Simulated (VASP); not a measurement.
## SnS (space group F-43m): computed properties

Computed with LDA (Ceperley-Alder, Perdew-Zunger), VASP's LDA PAW potentials (set 64) (plane waves; VASP 6.6.1).

```json
{
 "space_group": "F-43m (216)",
 "cell": "a = 6.3478 Å, b = 6.3478 Å, c = 6.3478 Å, α = 90.00°, β = 90.00°, γ = 90.00°",
 "volume_per_atom": "31.97 Å³/atom",
 "band gap (over mesh and band path)": "none (metal, semimetal or under 0.01 eV)",
 "density": "3.92 g/cm³",
 "optical Γ-point spectrum": "161 (×3) cm⁻¹",
 "C11": "34.4 GPa",
 "C12": "43.2 GPa",
 "C44": "-20.2 GPa"
}
```

```xyz
2
Lattice="0.0000 3.1739 3.1739 3.1739 0.0000 3.1739 3.1739 3.1739 0.0000" Properties=species:S:1:pos:R:3 pbc="T T T"
Sn     0.0000     0.0000     0.0000
S      4.7609     4.7609     4.7609
```

Finite-difference elastic constants of metals are sensitive to mesh and smearing; shear constants can be off by tens of GPa. Unless said otherwise, spin-orbit coupling is left out, though it shifts the bands of the heavy elements here.

The structure comes from a computed database's SnS entry (F-43m); it is a hypothetical zincblende form, not the ordinary orthorhombic phase of SnS. With C44 negative and C11 below C12, the cell as computed is mechanically unstable, so these constants don't describe a real SnS crystal. It was relaxed first, which changed the volume by -8 %. Symmetry was kept, so distortions that lower it aren't found.
